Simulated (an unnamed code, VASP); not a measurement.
**RbAgS2: VASP beside the unnamed code**

Contents of INCAR:

```
ALGO = Normal
EDIFF = 1E-7
EDIFFG = -0.04
ENCUT = 600
GGA = PE
IBRION = 2
ISIF = 3
ISMEAR = 0
LASPH = True
LCHARG = False
LREAL = False
LWAVE = False
NELM = 100
NSW = 90
PREC = Accurate
SIGMA = 0.1
```

File KPOINTS:

```
k-points
0
Gamma
  6 6 4
```

The input POSCAR:

```
RbAgS2
1.0
    4.8114575300      0.0000000000      0.0000000000
   -2.4057287600      4.1668444500      0.0000000000
    0.0000000000      0.0000000000      6.2641452600
Rb Ag S
1 1 2
Direct
    0.0000000000      0.0000000000      0.0000000000
    0.0000000000      0.0000000000      0.5000000000
    0.3333333300      0.6666666700      0.0000000000
    0.6666666700      0.3333333300      0.0000000000
```

Input for the unnamed code:

```yaml
crystal:
  lattice:
    - [4.81145753, 0.0, 0.0]
    - [-2.40572876, 4.16684445, 0.0]
    - [0.0, 0.0, 6.26414526]
  atoms:
    - { symbol: Rb, position: [0.0, 0.0, 0.0] }
    - { symbol: Ag, position: [0.0, 0.0, 0.5] }
    - { symbol: S, position: [0.33333333, 0.66666667, 0.0] }
    - { symbol: S, position: [0.66666667, 0.33333333, 0.0] }
basis:
  ecutwfc: 420
kpoints:
  mp_grid: { grid: [6, 6, 4] }
hamiltonian:
  xc: pbe
scf:
  occupations: { method: gaussian, width: 0.1 }
  lower_state_search: "off"
output:
  forces: true
  stress: true
  eigenvalues: true
relax:
  adjacent_minimum: "off"
  f_tol: 0.04
  max_steps: 70
  cell: { stress_tol: 0.4 }
```

Alike in both runs: task relaxation of cell and atoms; functional PBE; k mesh 6 × 6 × 4; occupations gaussian, width 0.1 eV; no spin polarisation.

```csv
,VASP,unnamed code
version,VASP 6.6.1,unnamed code
potentials or method,"VASP PAW PBE potentials, release 64 (Rb_sv, Ag, S)","scalar-relativistic, plane waves, PAW"
plane-wave cutoff (eV),600,420
valence electrons in the cell,32,40
```

The unnamed code gave:

```
gap on the k mesh at the Fermi level, each at its own relaxed structure (eV) : none
relaxed volume (Å³/atom)                                                     : 40.20
relaxed cell length with the largest relative difference (Å)                 : 6.668
energy change over the relaxation (meV/atom)                                 : -146
```

Task: Which values does VASP return?

Result: gap on the k mesh at the Fermi level, each at its own relaxed structure (eV): none; relaxed volume (Å³/atom): 41.09; relaxed cell length with the largest relative difference (Å): 6.847; energy change over the relaxation (meV/atom): -149.

A gap of «none» marks a metal or a gap that the smearing closes. The two sets of potentials don't hold the same shells in valence.

Caveats: the volume moved by over 15 % (VASP).

How long it took:

|  | VASP | unnamed code |
| --- | --- | --- |
| wall time | not given | 33 s |
| run on | 1 core | 1 thread |
| processor | Intel Xeon 6975P-C (Granite Rapids) | Arm Neoverse V1 |
| launch command | `mpirun -np 1 vasp_std > vasp.out` | `dft run input.yaml --threads 1 --pin off --max-ram 2048MiB --backend cpu --events-out ev --progress --plain --runs-dir out` |

Each run was timed once on a host shared with other jobs, which can slow it. The unnamed code's time covers its whole relaxation, of 7 steps. The unnamed code was a development build. These times show the scale of the cost.
